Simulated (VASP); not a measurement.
## A VASP 6.6.1 relaxation on SiC

INCAR

```
EDIFFG = -5E-3
LWAVE = .FALSE.
ISMEAR = -1
NELM = 120
ISIF = 3
ISYM = 3
IBRION = 2
PREC = Accurate
LCHARG = .FALSE.
GGA = PE
SIGMA = 0.02
EDIFF = 1E-7
LREAL = .FALSE.
LASPH = .TRUE.
NSW = 40
NBANDS = 11
ENCUT = 600
```

KPOINTS

```
KPOINTS created by Atomic Simulation Environment
0
Gamma
10 10 10
0 0 0
```

POSCAR

```
Si C
 1.0000000000000000
     2.3636662286000001    0.0000000000000000    0.0000000000000000
     0.0000000000000000    2.3636662286000001    0.0000000000000000
     0.0000000000000000    0.0000000000000000    2.3636662286000001
 Si  C
   1   1
Cartesian
  0.0000000000000000  0.0000000000000000  0.0000000000000000
  1.1818331143000000  1.1818331143000000  1.1818331143000000
```

The recommended PBE PAW datasets give the neutral cell 8 valence electrons.

Command

```
mpirun -np 1 vasp_std
```

Q: How does this run end, and what does it give?

A: VASP stopped with an error.

OSZICAR

```
N       E                     dE             d eps       ncg     rms          rms(c)
DAV:   1     0.693397865825E+01    0.69340E+01   -0.46279E+03  1363   0.724E+02
DAV:   2    -0.976643723173E+01   -0.16700E+02   -0.15872E+02  1566   0.113E+02
DAV:   3    -0.101925354991E+02   -0.42610E+00   -0.42373E+00  1514   0.127E+01
DAV:   4    -0.101932053700E+02   -0.66987E-03   -0.66983E-03  1386   0.572E-01
DAV:   5    -0.101932062744E+02   -0.90434E-06   -0.90572E-06  1488   0.198E-02
```

Standard output (part)

```
POSCAR found type information on POSCAR SiC
 POSCAR found :  2 types and       2 ions
 LDA part: xc-table for (Slater+PW92), standard interpolation
 POSCAR, INCAR and KPOINTS ok, starting setup
 WAVECAR not read
 entering main loop
|                     _     ____    _    _    _____     _                     |
|                    | |   | |_) | | |  | | | |  __    | |                    |
|                    |_|   |  _ <  | |  | | | | |_ |   |_|                    |
|                     _    | |_) | | |__| | | |__| |    _                     |
|     internal error in CHECK_FULL_KPOINTS: KPOINTS_FULL not properly         |
|     initialised                                                             |
|     If you are not a developer, you should not encounter this problem.      |
|     Please submit a bug report.                                             |
```

Timing: the VASP run behind this (2 atoms in its input) lasted 1.5 s of wall time on one MPI rank of Intel Xeon 6975P-C. The host was shared with other jobs.
